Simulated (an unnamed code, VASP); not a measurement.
## Cross-check of Ni8P (P/Ni(100)) between VASP and the unnamed code

Wanted: the spread between two codes on one cell, functional and k mesh. Of the first pair: The structure shown is the start of the unnamed-code relaxation below; VASP solves that cell, so the two are compared at the walk's first step.

Calculated with the unnamed code; plane waves, with VASP 6.6.1 beside it; PBE.

**1. The structure**

The cell holds 18 atoms: 16 Ni and 2 P. Its edges and angles: a = 4.978 Å, b = 4.978 Å, c = 24.837 Å, α = 90.0°, β = 90.0°, γ = 90.0°. Vacuum lies along c.

**2. The unnamed code: relaxation, PBE**

The unnamed code runs on its default PAW (the set named soft_2) files.

The two programs are compared at the cell with which this relaxation starts, whose forces are those of its first step.

input.yaml

```yaml
crystal:
  lattice:
    - [4.9780317396, 0.0, 0.0]
    - [0.0, 4.9780317396, 0.0]
    - [0.0, 0.0, 24.8367041378]
  atoms:
    - { symbol: Ni, position: [0.25, 0.25, 0.3623669208], spin: 0.76 }
    - { symbol: Ni, position: [0.0, 0.0, 0.4332297853], spin: 0.69 }
    - { symbol: Ni, position: [0.25, 0.25, 0.504984413], spin: 0.7 }
    - { symbol: Ni, position: [0.0, 0.0, 0.5731686669], spin: 0.76 }
    - { symbol: Ni, position: [0.25, 0.75, 0.3623669208], spin: 0.76 }
    - { symbol: Ni, position: [0.0, 0.5, 0.4332297853], spin: 0.69 }
    - { symbol: Ni, position: [0.25, 0.75, 0.504984413], spin: 0.7 }
    - { symbol: Ni, position: [0.0, 0.5, 0.5731686669], spin: 0.76 }
    - { symbol: Ni, position: [0.75, 0.25, 0.3623669208], spin: 0.76 }
    - { symbol: Ni, position: [0.5, 0.0, 0.4332297853], spin: 0.69 }
    - { symbol: Ni, position: [0.75, 0.25, 0.504984413], spin: 0.7 }
    - { symbol: Ni, position: [0.5, 0.0, 0.5731686669], spin: 0.76 }
    - { symbol: Ni, position: [0.75, 0.75, 0.3623669208], spin: 0.76 }
    - { symbol: Ni, position: [0.5, 0.5, 0.4332297853], spin: 0.69 }
    - { symbol: Ni, position: [0.75, 0.75, 0.504984413], spin: 0.7 }
    - { symbol: Ni, position: [0.5, 0.5, 0.5731686669], spin: 0.76 }
    - { symbol: P, position: [0.25, 0.25, 0.6376330792] }
    - { symbol: P, position: [0.75, 0.75, 0.6376330792] }
magnetization:
  spin_polarized: true
kpoints:
  mp_grid: { grid: [6, 6, 1] }
hamiltonian:
  xc: pbe
scf:
  occupations: { method: fermi_dirac, width: 0.1 }
  convergence: { dr2_threshold: 1.0e-08 }
efield:
  axis: 3
  dipole_correction: true
  ramp_position: 0.97
  ramp_width: 0.06
relax:
  f_tol: 0.02
  max_steps: 60
  constraints: [{ sites: [0, 1, 4, 5, 8, 9, 12, 13] }]
output:
  dos: { projected: true, e_range: [-8, 4] }
  write_potential: true
  write_density: true
  volumetric_format: npy
  elf: true
```

Run with:

```sh
$ dft run input.yaml --threads 4 --pin off --max-ram 16384MiB --backend cpu --events-out ev --progress --plain --runs-dir out
```

Numbers of over 12 decimals in the logs are rounded to 6 here.

The log of the run:

```text
Engine: dft, aarch64-unknown-linux-gnu
Pseudopotentials: kind: paw
Pseudopotential: Ni, paw, valence charge 18, recommended cutoff 420 eV (normal), Ni.paw
Pseudopotential: P, paw, valence charge 5, recommended cutoff 420 eV (normal), P.paw
Functional definition: PBE
  parameter kappa = 0.804
  parameter beta = 0.066725
  exchange = pbe_x(kappa = kappa, mu = beta*pi^2/3)
  correlation = pbe_c(beta = beta)
Crystal: 18 atoms, lattice volume = 615.473 Å³
Basis set: ecut = 420 eV, 12079 PW (Γ), exchange–correlation on 72×72×360 points (8 copies of the dense FFT grid, shifted against one another)
Bands: 186, of which v1, the nominal top of the filled ones, is band 149 counted from 1 (148 counted from 0)
Symmetry: 16 space group operations
k-points: 10 of 36
Non-local potential: Ni, projectors of the file, l = 0: 3, l = 1: 2, l = 2: 3, l = 3: 1
Non-local potential: P, projectors of the file, l = 0: 2, l = 1: 2, l = 2: 2
PAW form: soft (Blöchl's): semilocal exchange-correlation on the pseudo side does not see the compensation charge
PAW one-centre angular grid: Ni, 590 points (default); XC on 64 Gauss nodes
PAW one-centre angular grid: P, 110 points (default); XC on 64 Gauss nodes
Initial density: superposition of atomic densities (neutral atoms: chi_scale 0, normalization atom)
Starting moments: Σ|m| = 11.64 μB on 16 of 18 sites
Initial wavefunctions: pseudopotential atomic-orbital guess
Functional: x = pbe(κ = 0.804, μ = 0.219515), c = pbe(β = 0.066725)
SCF iter   1: F=—  HF=-94927.234777 eV  |F-HF|=—  |Δ(HF+E_count)|=         —  Δρ=2.10e-2 (↑1.60e-2 ↓2.10e-2)  dr2=1.82e1  dr2_m=6.57e-1  M=11.074 μB ∫|m|=11.932 μB  β_m=1.00  ethr=3.10e-3  p=-0.000 e·Å  D=-2.02e-6 V/Å  ΔV_dip=0.00 eV  dr2_dipole=4.68e-1  V_vac-E_F(+/−)=7.04/7.04 eV  ⟨swp⟩=11.7  Hψ=20383  notcnv=0  defer=182
Mixer restart at iter 1: flushing history
efield: sawtooth ramp at fractional position 0.9700 (set: `efield.ramp_position`, or a place that a band, a saddle search or an elastic batch's reference lends), width 0.0600; the density the first Hamiltonian is built on has a dipole p = -0.000 e·Å; the dipole correction subtracts the counter field D = -2.02e-6 V/Å, which shifts the + side's vacuum level by +0.00 eV against the − side's; the planar-averaged density in the ramp window peaks in size at 1.8e-5 e/Å³
preconditioner: auto → LDOS  [metal: Δε(μ)=0.011 eV  Ē_g=7.066 eV  σ=0.100 eV  W_gap=0.03  n_scr=138 (ndim 8)  ℏωp=19.5 eV  f_vac=0.604  D(μ)=30.29/eV (n_scr^D=290)]
spin=Collinear: LDOS preconditioning applied to the charge; magnetization (m = ρ↑ − ρ↓) channel mixes plain (no charge-response kernel on spin).
SCF iter   2: F=—  HF=-94929.612767 eV  |F-HF|=—  |Δ(HF+E_count)|=    2.38e0  Δρ=1.36e-2 (↑1.36e-2 ↓1.17e-2)  dr2=4.09e0  dr2_m=2.60e-2  M=10.726 μB ∫|m|=12.076 μB  β_m=0.32  ethr=3.10e-3  p=-0.016 e·Å  D=-4.71e-3 V/Å  ΔV_dip=0.12 eV  dr2_dipole=1.56e-1  V_vac-E_F(+/−)=6.31/6.19 eV  ⟨swp⟩=3.0  Hψ=6233  notcnv=0  defer=338
density mixer auto → msr1: a metal under ldos (density of states about μ 3.21 of a free-electron gas's, 138 screened modes)
SCF iter   3: F=—  HF=-94935.818552 eV  |F-HF|=—  |Δ(HF+E_count)|=    6.21e0  Δρ=5.71e-3 (↑5.56e-3 ↓5.71e-3)  dr2=6.97e-1  dr2_m=3.82e-2  M=10.630 μB ∫|m|=12.000 μB  β_m=0.43  ethr=1.37e-3  p=-0.017 e·Å  D=-4.95e-3 V/Å  ΔV_dip=0.12 eV  dr2_dipole=2.86e-2  V_vac-E_F(+/−)=5.88/5.76 eV  ⟨swp⟩=2.9  Hψ=5838  notcnv=0  defer=344
SCF iter   4: F=—  HF=-94941.420770 eV  |F-HF|=—  |Δ(HF+E_count)|=    5.60e0  Δρ=6.86e-3 (↑4.01e-3 ↓6.86e-3)  dr2=3.34e-1  dr2_m=7.07e-2  M=10.214 μB ∫|m|=11.691 μB  β_m=0.71  ethr=2.34e-4  p=-0.016 e·Å  D=-4.75e-3 V/Å  ΔV_dip=0.12 eV  dr2_dipole=8.56e-3  V_vac-E_F(+/−)=5.42/5.30 eV  ⟨swp⟩=3.0  Hψ=6214  notcnv=0  defer=350
SCF iter   5: F=—  HF=-94943.465132 eV  |F-HF|=—  |Δ(HF+E_count)|=    2.04e0  Δρ=6.38e-3 (↑3.09e-3 ↓6.38e-3)  dr2=1.65e-1  dr2_m=9.04e-2  M=9.407 μB ∫|m|=10.913 μB  β_m=0.86  ethr=1.12e-4  p=-0.041 e·Å  D=-1.20e-2 V/Å  ΔV_dip=0.30 eV  dr2_dipole=4.30e-3  V_vac-E_F(+/−)=5.30/5.00 eV  ⟨swp⟩=2.8  Hψ=7526  notcnv=0  defer=350
SCF iter   6: F=—  HF=-94943.581902 eV  |F-HF|=—  |Δ(HF+E_count)|=         —  Δρ=8.23e-3 (↑7.56e-3 ↓8.23e-3)  dr2=2.02e-1  dr2_m=2.88e-1  M=8.435 μB ∫|m|=9.864 μB  β_m=0.86  ethr=5.54e-5  p=-0.036 e·Å  D=-1.07e-2 V/Å  ΔV_dip=0.27 eV  dr2_dipole=5.74e-5  V_vac-E_F(+/−)=5.29/5.02 eV  ⟨swp⟩=2.4  Hψ=7153  notcnv=0  defer=349
SCF iter   7: F=—  HF=-94943.508622 eV  |F-HF|=—  |Δ(HF+E_count)|=   7.33e-2  Δρ=2.41e-3 (↑1.25e-3 ↓2.41e-3)  dr2=4.87e-2  dr2_m=5.93e-3  M=8.178 μB ∫|m|=9.503 μB  β_m=0.88  ethr=5.54e-5  p=-0.040 e·Å  D=-1.17e-2 V/Å  ΔV_dip=0.29 eV  dr2_dipole=7.45e-5  V_vac-E_F(+/−)=5.18/4.89 eV  ⟨swp⟩=2.5  Hψ=7218  notcnv=0  defer=349
[...]
k-point 0 ↑: bands = [... 145 lower, 1.9186, 1.9342, 1.9506, 1.9506, 2.0286, 2.0368, 2.1283, 2.5498, ... 33 higher]
  k-point 1 ↑: bands = [... 145 lower, 1.7715, 1.8183, 1.8474, 1.8987, 1.9022, 2.0002, 2.2617, 2.3611, ... 33 higher]
  k-point 2 ↑: bands = [... 145 lower, 1.7245, 1.7382, 1.7807, 1.8258, 1.8612, 1.8659, 1.9594, 2.5599, ... 33 higher]
  k-point 9 ↓: bands = [... 145 lower, 1.9907, 2.2512, 2.2512, 2.4970, 2.4970, 2.4980, 2.4980, 2.5951, ... 33 higher]
--- Relaxed structure (5 steps of the walk, 5 accepted, 0 SCFs on fresh bases) ---
  F+E_penalty+E_count = -94944.38065704 eV   max|allowed force component| = 5.761e-3 eV/Å
  atoms:
    - { symbol: Ni, position: [0.250000, 0.250000, 0.3623669208] }
    - { symbol: Ni, position: [0.0, 0.0, 0.433230] }
    - { symbol: Ni, position: [0.250000, 0.250000, 0.503164] }
    - { symbol: Ni, position: [3.448767102137732e-18, 0, 0.576726] }
    - { symbol: Ni, position: [0.250000, 0.75, 0.3623669208] }
    - { symbol: Ni, position: [0.0, 0.500000, 0.433230] }
    - { symbol: Ni, position: [0.250000, 0.75, 0.504494] }
    - { symbol: Ni, position: [3.448767102137732e-18, 0.500000, 0.576726] }
    - { symbol: Ni, position: [0.75, 0.250000, 0.3623669208] }
    - { symbol: Ni, position: [0.500000, 0.0, 0.433230] }
    - { symbol: Ni, position: [0.75, 0.250000, 0.504494] }
    - { symbol: Ni, position: [0.500000, 0, 0.576726] }
    - { symbol: Ni, position: [0.75, 0.75, 0.3623669208] }
    - { symbol: Ni, position: [0.500000, 0.500000, 0.433230] }
    - { symbol: Ni, position: [0.75, 0.75, 0.503164] }
    - { symbol: Ni, position: [0.500000, 0.500000, 0.576726] }
    - { symbol: P, position: [0.250000, 0.250000, 0.629089] }
    - { symbol: P, position: [0.75, 0.75, 0.629089] }
```

The job ended after 9.5 min (4 threads of Arm Neoverse V2, shared host; peak memory 3.7 GiB).

(Part 1 of 3 ends here.)

[Lines on the potential files, build, host, timing and source positions are cut from VASP's logs without a mark.]

[Logs are printed without paths, hosts, clocks, repeated set-up lines and the standing remarks that a program may print on its own settings, such as how far it seeks lower states.]

[Hosts, paths, dates, database ids (printed as entryN), source tags and the programs' standing remarks are cut or masked in the printed files.]

[VASP runs that did not converge can be left out without a line of their own.]
